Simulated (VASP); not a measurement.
Level of theory: PBE GGA, VASP's PBE PAW potentials (set 64) (plane waves; VASP).

The input files of a VASP run:

File KPOINTS:
```
Regular mesh
0
Gamma
 14 14 14
```

**INCAR**
```
SYSTEM = Ta
PREC = Accurate; ENCUT = 480; LREAL = F
LASPH = T
EDIFF = 1E-7; NELM = 100; ALGO = Normal
LMAXMIX = 6
ISMEAR = 1; SIGMA = 0.1
GGA = PE
ISIF = 2
LWAVE = F; LCHARG = F
```

POSCAR:
```
Ta
1
   -1.6265359075     1.6265359075     1.6597305179
    1.6265359075    -1.6265359075     1.6597305179
    1.6929251283     1.6929251283    -1.6597305179
Ta
1
Direct
  0.0000000000   0.0000000000   0.0000000000
```

POTCAR, in this order: Ta_pv (PBE.64 set). Program: vasp_std.

Q: What will the output report for the number of irreducible k-points (NKPTS), number of bands (NBANDS), largest plane-wave count, number of space-group operations, FFT grid (NGX, NGY, NGZ)?

A: 
```json
{
  "number of irreducible k-points (NKPTS)": "428",
  "number of bands (NBANDS)": "9",
  "largest_plane_wave_count": "448",
  "number_of_space_group_operations": "8",
  "FFT grid (NGX, NGY, NGZ)": "20 × 20 × 24"
}
```

The compound is Ta in the bcc structure. This cell was strained or had an atom moved on purpose.
